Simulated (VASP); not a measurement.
# Bi2Ir2O7: structure and properties in VASP, part 2 of 7

What structure does Bi2Ir2O7 take at this level, and what are its properties? The start is a computed cell from the Materials Project.

VASP 6.6.1; PBEsol, no spin polarisation; plane waves and PAW (Bi_d, Ir, O).

Still holding for the runs below: This run has no spin polarisation, although Ir can carry a moment. The k-mesh is coarse for a metal.

So far: The starting structure; Full relaxation (PBEsol).

## (2) Full relaxation (PBEsol) (continued)

The steps of the relaxation:

| step | energy less that of the first step (eV) | largest force (eV/Å) | pressure (GPa) | volume (Å³) |
| --- | --- | --- | --- | --- |
| 1 | 0.0000 | 0.1653 | -1.90 | 276.77 |
| 2 | 0.0155 | 0.0422 | 3.12 | 270.83 |
| 3 | -0.0188 | 0.0799 | 0.20 | 274.24 |
| 4 | -0.0218 | 0.0391 | 0.08 | 274.53 |
| 5 | -0.0226 | 0.0083 | 0.01 | 274.75 |

| conventional cell, symmetrised | before | after | change |
| --- | --- | --- | --- |
| a (Å) | 10.345 | 10.320 | -0.2 % |
| b (Å) | 10.345 | 10.320 | -0.2 % |
| c (Å) | 10.345 | 10.320 | -0.2 % |
| volume (Å³/atom) | 12.58 | 12.49 | -0.7 % |

Final coordinates:

```cif
data_structure
_symmetry_space_group_name_H-M 'P 1'
_symmetry_Int_Tables_number 1
_cell_length_a 7.2971
_cell_length_b 7.2971
_cell_length_c 7.2971
_cell_angle_alpha 60.000
_cell_angle_beta 60.000
_cell_angle_gamma 60.000
_cell_volume 274.75
loop_
_atom_site_label
_atom_site_type_symbol
_atom_site_fract_x
_atom_site_fract_y
_atom_site_fract_z
_atom_site_occupancy
Bi1 Bi 0.12500 0.62500 0.62500 1
Bi2 Bi 0.62500 0.12500 0.62500 1
Bi3 Bi 0.62500 0.62500 0.12500 1
Bi4 Bi 0.62500 0.62500 0.62500 1
Ir5 Ir 0.62500 0.12500 0.12500 1
Ir6 Ir 0.12500 0.62500 0.12500 1
Ir7 Ir 0.12500 0.12500 0.62500 1
Ir8 Ir 0.12500 0.12500 0.12500 1
O9 O 0.20621 0.20621 0.79379 1
O10 O 0.79379 0.79379 0.20621 1
O11 O 0.20621 0.79379 0.20621 1
O12 O 0.79379 0.20621 0.79379 1
O13 O 0.79379 0.20621 0.20621 1
O14 O 0.20621 0.79379 0.79379 1
O15 O 0.04379 0.04379 0.45621 1
O16 O 0.45621 0.45621 0.04379 1
O17 O 0.04379 0.45621 0.04379 1
O18 O 0.45621 0.04379 0.45621 1
O19 O 0.45621 0.04379 0.04379 1
O20 O 0.04379 0.45621 0.45621 1
O21 O 0.75000 0.75000 0.75000 1
O22 O 0.50000 0.50000 0.50000 1
```

This step gave:

```yaml
electrons: 180
bands: 112
irreducible_k_points: 8
symmetry_operations: 48
free_energy_toten: -152.9356 eV
energy_at_zero_smearing: -152.9245 eV
fermi_energy: 7.217 eV
pressure: 0.01015 GPa
metallic: yes
scf_cycles_over_all_ionic_steps: 54
```

It ends with a largest force of 0.008 eV/Å and a pressure of 0.01 GPa.

## (3) Single point with fields (PBEsol)

A single point on the relaxed cell gives a clean self-consistent state, with density, ELF and potential written out.

The input, INCAR:

```
SYSTEM = Bi2Ir2O7
PREC = Accurate
ENCUT = 520
EDIFF = 1E-06
NELM = 100
ISMEAR = 0
SIGMA = 0.05
LREAL = Auto
ALGO = Fast
GGA = PS
NBANDS = 112
LASPH = .TRUE.
LORBIT = 11
LWAVE = .FALSE.
LCHARG = .TRUE.
ISIF = 2
LELF = .TRUE.
LVHAR = .TRUE.
```

The input, POSCAR:

```
Bi2Ir2O7
1.0
    0.0000000000      5.1598405794      5.1598405794
    5.1598405794      0.0000000000      5.1598405794
    5.1598405794      5.1598405794      0.0000000000
Bi Ir O
4 4 14
Direct
    0.1250000000      0.6250000000      0.6250000000
    0.6250000000      0.1250000000      0.6250000000
    0.6250000000      0.6250000000      0.1250000000
    0.6250000000      0.6250000000      0.6250000000
    0.6250000000      0.1250000000      0.1250000000
    0.1250000000      0.6250000000      0.1250000000
    0.1250000000      0.1250000000      0.6250000000
    0.1250000000      0.1250000000      0.1250000000
    0.2062134535      0.2062134535      0.7937865465
    0.7937865465      0.7937865465      0.2062134535
    0.2062134535      0.7937865465      0.2062134535
    0.7937865465      0.2062134535      0.7937865465
    0.7937865465      0.2062134535      0.2062134535
    0.2062134535      0.7937865465      0.7937865465
    0.0437865465      0.0437865465      0.4562134535
    0.4562134535      0.4562134535      0.0437865465
    0.0437865465      0.4562134535      0.0437865465
    0.4562134535      0.0437865465      0.4562134535
    0.4562134535      0.0437865465      0.0437865465
    0.0437865465      0.4562134535      0.4562134535
    0.7500000000      0.7500000000      0.7500000000
    0.5000000000      0.5000000000      0.5000000000
```

The input, KPOINTS:

```
Automatic mesh
0
Gamma
4 4 4
0 0 0
```

The projector-augmented-wave data sets are Bi_d, Ir and O (PBE family, release 64).

Launch:

```
> mpirun -np 8 vasp_std
```

What it wrote:

```text
[banner, memory and clock lines left out]
running    8 mpi-ranks, on    1 nodes
 distrk:  each k-point on    8 cores,    1 groups
 distr:  one band on    1 cores,    8 groups

 POSCAR found type information on POSCAR BiIrO
 POSCAR found :  3 types and      22 ions
 [... a notice as in an earlier step ...]

 [... a notice as in an earlier step ...]

 LDA part: xc-table for (Slater+PW92), standard interpolation
 POSCAR, INCAR and KPOINTS ok, starting setup
 FFT: planning ... GRIDC
 FFT: planning ... GRID_SOFT
 FFT: planning ... GRID
 WAVECAR not read
 entering main loop
       N       E                     dE             d eps       ncg     rms          rms(c)
DAV:   1     0.277227652957E+04    0.27723E+04   -0.83339E+04  1792   0.191E+03
DAV:   2     0.386818878640E+03   -0.23855E+04   -0.22904E+04  1792   0.578E+02
DAV:   3    -0.124557644983E+03   -0.51138E+03   -0.46931E+03  2064   0.260E+02
DAV:   4    -0.175018250568E+03   -0.50461E+02   -0.49193E+02  2176   0.837E+01
DAV:   5    -0.176853183055E+03   -0.18349E+01   -0.18193E+01  2440   0.160E+01    0.655E+01
RMM:   6    -0.154901905865E+03    0.21951E+02   -0.98011E+01  2248   0.281E+01    0.360E+01
RMM:   7    -0.153016441119E+03    0.18855E+01   -0.99554E+00  1983   0.137E+01    0.165E+01
RMM:   8    -0.152880229285E+03    0.13621E+00   -0.32633E+00  2550   0.527E+00    0.515E+00
RMM:   9    -0.152919306251E+03   -0.39077E-01   -0.72673E-01  2691   0.262E+00    0.556E-01
RMM:  10    -0.152931000290E+03   -0.11694E-01   -0.17295E-01  2861   0.120E+00    0.398E-01
RMM:  11    -0.152932458322E+03   -0.14580E-02   -0.29565E-02  2575   0.620E-01    0.337E-01
RMM:  12    -0.152932026402E+03    0.43192E-03   -0.99140E-03  3045   0.307E-01    0.115E-01
RMM:  13    -0.152932209457E+03   -0.18305E-03   -0.21964E-03  3093   0.116E-01    0.507E-02
RMM:  14    -0.152932237261E+03   -0.27804E-04   -0.33556E-04  3019   0.505E-02    0.133E-02
RMM:  15    -0.152932245454E+03   -0.81924E-05   -0.98295E-05  2937   0.230E-02    0.785E-03
RMM:  16    -0.152932247591E+03   -0.21374E-05   -0.23393E-05  2451   0.108E-02    0.340E-03
RMM:  17    -0.152932247960E+03   -0.36860E-06   -0.59405E-06  1789   0.580E-03
   1 F= -.15293225E+03 E0= -.15292106E+03  d E =-.223722E-01
```

The job ended after 49 s (8 MPI ranks of Intel Xeon 6975P-C (Granite Rapids), shared host; peak memory 1.8 GiB; 5.7 min of CPU time).

From OUTCAR (step 3):

```text
  LATTYP: Found a face centered cubic cell.
 ALAT       =    10.3196811588

 Found      8 irreducible k-points:

   ENCUT  =  520.0 eV  38.22 Ry    6.18 a.u.  13.57 13.57 13.57*2*pi/ulx,y,z

   NELECT =     180.0000    total number of electrons

 E-fermi :   7.2169

 k-point     1 :       0.0000    0.0000    0.0000
  band No.  band energies     occupation
    ...
     85       5.7817      2.00000
     86       6.5557      2.00000
     87       6.5557      2.00000
     88       6.5557      2.00000
     89       6.9177      2.00000
     90       8.0593      0.00000
     91       8.0593      0.00000
     92       8.0593      0.00000
     93       8.9279      0.00000
     94       9.5114      0.00000
    ...

 k-point     2 :       0.2500    0.0000    0.0000
  band No.  band energies     occupation
    ...
     85       6.0842      2.00000
     86       6.1954      2.00000
     87       6.4964      2.00000
     88       6.4964      2.00000
     89       7.0286      2.00000
     90       7.7257      0.00000
     91       7.7257      0.00000
     92       7.9096      0.00000
     93       9.0942      0.00000
     94       9.4529      0.00000
    ...

  Total        0.0075715      0.0075715      0.0075715      0.0000000      0.0000000      0.0000000
  in kB        0.0441522      0.0441522      0.0441522      0.0000000      0.0000000      0.0000000
  external PRESSURE =       0.0441522 kB  Pullay stress =       0.0000000 kB

  energy-cutoff  :      520.00
  volume of cell :      274.75
      direct lattice vectors                 reciprocal lattice vectors
     0.000000000  5.159840579  5.159840579    -0.096902219  0.096902219  0.096902219
     5.159840579  0.000000000  5.159840579     0.096902219 -0.096902219  0.096902219
     5.159840579  5.159840579  0.000000000     0.096902219  0.096902219 -0.096902219

 POSITION                                       TOTAL-FORCE (eV/Angst)
 -----------------------------------------------------------------------------------
      6.44980      3.86988      3.86988        -0.000000     -0.000000     -0.000000
      3.86988      6.44980      3.86988        -0.000000     -0.000000     -0.000000
      3.86988      3.86988      6.44980        -0.000000     -0.000000     -0.000000
      6.44980      6.44980      6.44980        -0.000000     -0.000000     -0.000000
      1.28996      3.86988      3.86988        -0.000000     -0.000000     -0.000000
      3.86988      1.28996      3.86988        -0.000000     -0.000000     -0.000000
      3.86988      3.86988      1.28996        -0.000000     -0.000000     -0.000000
      1.28996      1.28996      1.28996        -0.000000     -0.000000     -0.000000
      5.15984      5.15984      2.12806        -0.000000     -0.000000     -0.008466
      5.15984      5.15984      8.19162        -0.000000     -0.000000      0.008466
      5.15984      2.12806      5.15984        -0.000000     -0.008466     -0.000000
      5.15984      8.19162      5.15984        -0.000000      0.008466     -0.000000
      2.12806      5.15984      5.15984        -0.008466     -0.000000     -0.000000
      8.19162      5.15984      5.15984         0.008466     -0.000000     -0.000000
      2.57992      2.57992      0.45186        -0.000000     -0.000000      0.008466
      2.57992      2.57992      4.70798        -0.000000     -0.000000     -0.008466
      2.57992      0.45186      2.57992        -0.000000      0.008466     -0.000000
      2.57992      4.70798      2.57992        -0.000000     -0.008466     -0.000000
      0.45186      2.57992      2.57992         0.008466     -0.000000     -0.000000
      4.70798      2.57992      2.57992        -0.008466     -0.000000     -0.000000
      7.73976      7.73976      7.73976        -0.000000     -0.000000     -0.000000
      5.15984      5.15984      5.15984        -0.000000     -0.000000     -0.000000
 -----------------------------------------------------------------------------------
    total drift:                                0.000000      0.000000      0.000000

  FREE ENERGIE OF THE ION-ELECTRON SYSTEM (eV)
  ---------------------------------------------------
  free  energy   TOTEN  =      -152.9322479598 eV

  energy  without entropy=     -152.9098757634  energy(sigma->0) =     -152.92106186

 total charge
# of ion       s       p       d       tot
------------------------------------------
    1        1.654   0.868  10.040  12.562
    2        1.654   0.868  10.040  12.562
    3        1.654   0.868  10.040  12.562
    4        1.654   0.868  10.040  12.562
    5        0.601   0.796   6.874   8.270
    6        0.601   0.796   6.874   8.270
    7        0.601   0.796   6.874   8.270
    8        0.601   0.796   6.874   8.270
    9        1.559   3.393   0.000   4.952
   10        1.559   3.393   0.000   4.952
   11        1.559   3.393   0.000   4.952
   12        1.559   3.393   0.000   4.952
   13        1.559   3.393   0.000   4.952
   14        1.559   3.393   0.000   4.952
   15        1.559   3.393   0.000   4.952
   16        1.559   3.393   0.000   4.952
   17        1.559   3.393   0.000   4.952
   18        1.559   3.393   0.000   4.952
   19        1.559   3.393   0.000   4.952
   20        1.559   3.393   0.000   4.952
   21        1.585   3.452   0.000   5.037
   22        1.585   3.452   0.000   5.037
--------------------------------------------------
tot         30.896  54.278  67.657 152.832

[... 5 parts as in an earlier step ...]

[... 6 further parts left out ...]
```

Numbers from this step:

```yaml
scf_cycles: 17
free_energy_toten: -152.9322 eV
energy_at_zero_smearing: -152.9211 eV
pressure: 0.004415 GPa
```

Valence electrons inside each PAW sphere by angular momentum. Sphere charges, by row:

| atom | s (e) | p (e) | d (e) | tot (e) |
| --- | --- | --- | --- | --- |
| Bi1 | 1.654 | 0.868 | 10.04 | 12.56 |
| Bi2 | 1.654 | 0.868 | 10.04 | 12.56 |
| Bi3 | 1.654 | 0.868 | 10.04 | 12.56 |
| Bi4 | 1.654 | 0.868 | 10.04 | 12.56 |
| Ir5 | 0.601 | 0.796 | 6.874 | 8.27 |
| Ir6 | 0.601 | 0.796 | 6.874 | 8.27 |
| Ir7 | 0.601 | 0.796 | 6.874 | 8.27 |
| Ir8 | 0.601 | 0.796 | 6.874 | 8.27 |
| O9 | 1.559 | 3.393 | 0 | 4.952 |
| O10 | 1.559 | 3.393 | 0 | 4.952 |
| O11 | 1.559 | 3.393 | 0 | 4.952 |
| O12 | 1.559 | 3.393 | 0 | 4.952 |
| O13 | 1.559 | 3.393 | 0 | 4.952 |
| O14 | 1.559 | 3.393 | 0 | 4.952 |
| O15 | 1.559 | 3.393 | 0 | 4.952 |
| O16 | 1.559 | 3.393 | 0 | 4.952 |
| O17 | 1.559 | 3.393 | 0 | 4.952 |
| O18 | 1.559 | 3.393 | 0 | 4.952 |
| O19 | 1.559 | 3.393 | 0 | 4.952 |
| O20 | 1.559 | 3.393 | 0 | 4.952 |
| O21 | 1.585 | 3.452 | 0 | 5.037 |
| O22 | 1.585 | 3.452 | 0 | 5.037 |

Valence density in the ac plane at fractional y = 0.125, with atoms of Bi and Ir within 0.2 Å of it. It is the smooth field of the valence electrons, not physical close to the nuclei.

Values in units of 1e0 e/Å³, 11 rows by 16 columns, each cell a mean:
```
0.1 0.3 0.6 0.8 0.5 0.3 0.7 1.3 0.8 0.3 0.4 0.6 0.8 0.4 0.1 0.1
0.2 0.3 0.9 2.2 1.6 0.5 0.2 0.3 0.3 0.2 0.2 0.5 1.8 2.1 0.8 0.2
0.8 1.0 0.8 1.3 1.6 0.8 0.3 0.4 1.1 1.5 0.8 0.4 0.8 1.6 1.2 0.6
1.2 2.0 1.8 1.1 0.5 0.3 0.2 0.5 2.5 6.6 6.1 2.1 0.4 0.2 0.3 0.5
0.8 1.4 2.1 1.5 0.7 0.4 0.3 0.3 0.9 4.0 7.0 4.3 1.0 0.2 0.2 0.4
1.7 0.9 0.8 0.9 0.6 0.9 1.7 1.3 0.5 0.5 1.1 1.3 0.6 0.3 0.5 1.3
2.2 1.5 0.5 0.2 0.2 0.4 1.4 2.1 1.0 0.3 0.2 0.3 0.3 0.2 0.2 0.9
0.7 0.8 0.4 0.1 0.1 0.1 0.3 0.6 0.7 0.5 0.3 0.6 1.3 1.1 0.4 0.3
1.1 1.4 1.3 0.6 0.2 0.1 0.2 0.5 1.2 1.4 1.2 0.8 1.5 2.5 1.3 0.7
1.0 2.0 2.3 1.4 0.6 0.6 0.8 0.7 1.1 1.9 2.3 1.5 0.7 0.7 0.6 0.5
0.4 1.0 1.3 1.3 0.8 0.8 2.1 2.2 0.9 0.9 1.4 1.3 0.8 0.3 0.1 0.1
```
Columns run along a (7.3 Å), rows up along c (7.3 Å). Atoms in or near the plane, at fractional coordinates: Bi at (0.63, 0.62), Ir at (0.62, 0.12), Ir at (0.13, 0.62), Ir at (0.12, 0.12).

Electrostatic potential energy in the ac plane at fractional y = 0.125, with atoms of Bi and Ir within 0.2 Å of it. With pseudopotentials it is smooth inside the atoms' cores, unlike the true potential.

Values in eV, 11 rows by 16 columns, each cell a mean:
```
  4   1  -4  -8  -4   0  -1  -8  -2   0  -3  -7  -6   0   3   4
  1   1  -4 -24 -14   1   2   0  -1   0   1   0 -16 -22  -3   2
-17 -19 -12 -12 -14  -1   0  -9 -31 -37 -20  -4  -3 -14  -8  -6
-32 -50 -48 -25  -5   1   0 -12 -54 -66 -65 -44  -8   1   1  -7
-14 -38 -50 -41 -16  -1   1  -2 -24 -58 -66 -65 -30  -2   2  -1
-16 -10 -15 -18 -10  -5 -15  -9  -1 -10 -29 -35 -17  -2   0  -9
-22 -12   0   2   2   1 -12 -22  -5   1   1  -1  -1   1   2  -4
 -7  -8  -1   3   4   4   2  -3  -8  -6  -1   0  -8  -6   0  -2
-29 -39 -29  -9   1   3   2  -7 -27 -39 -30 -12 -14 -28 -10  -8
-25 -49 -55 -37 -11  -1  -3  -5 -24 -49 -55 -37 -11  -2  -1  -3
 -3 -19 -36 -34 -16  -5 -22 -23  -8 -20 -36 -34 -15   0   3   3
```
Columns run along a (7.3 Å; values clipped at the 3rd and 97th percentile), rows up along c (7.3 Å). Atoms in or near the plane, at fractional coordinates: Bi at (0.63, 0.62), Ir at (0.62, 0.12), Ir at (0.13, 0.62), Ir at (0.12, 0.12).

ELF in the ac plane at fractional y = 0.125, with atoms of Bi and Ir within 0.2 Å of it. It is the smooth field of the valence electrons, not physical close to the nuclei.

Ten even steps from '_' (0.00) to '@' (0.83), each cell a mean:
```
__..------::::++@@@@%%==::::------..____
__::++%%%%++::..++%%##==..::**%%##++..__
..::++%%@@@@**....----::__..##@@@@%%++..
----==%%@@@@@@==..::----::..++@@@@@@##--
--==--++%%@@@@**::==****++----##@@@@%%--
........==**##++::++**====++==--++##**--
..______::::::....==++--==--++--....::::
::______..::......--++==**====++::__..::
--..______::--====::==++==--==**--::====
##++::::::::++%%%%##--==++++****----##%%
@@%%++--==--++@@@@@@##::--==++==::--%%@@
@@@@##--::::--%%@@@@%%==....::::....++@@
%%@@##==..__..++%%@@%%==....++**==....++
==++++--..____..--++++--..::##@@@@**::::
--::::::::______::--::::::::**@@@@@@++::
::____--==::....::==::__..::==%%@@@@%%--
..____..--::--==----::______..++%%%%%%--
::________::++####++::______..--==++++--
----______::++@@@@%%++..____..==--::::..
::--::..::--==%%@@@@##--::....----..____
```
Columns run along a (7.3 Å), rows up along c (7.3 Å). Atoms in or near the plane, at fractional coordinates: Bi at (0.63, 0.62), Ir at (0.62, 0.12), Ir at (0.13, 0.62), Ir at (0.12, 0.12).

In this run the pressure is 0.00 GPa, small enough to go on.

(Continued in part 3 of 7.)

[Lines on the potential files, build, host, timing and source positions are cut from VASP's logs without a mark.]

[Logs are printed without paths, hosts, clocks, repeated set-up lines and the standing remarks that a program may print on its own settings, such as how far it seeks lower states.]

[Hosts, paths, dates, database ids (printed as entryN), source tags and the programs' standing remarks are cut or masked in the printed files.]

[A measured line is paired with the nearest computed mode of its activity, which favours agreement.]

[In band tables of VASP the shares of atoms and orbitals are scaled to a sum of 1 inside the atoms' spheres.]
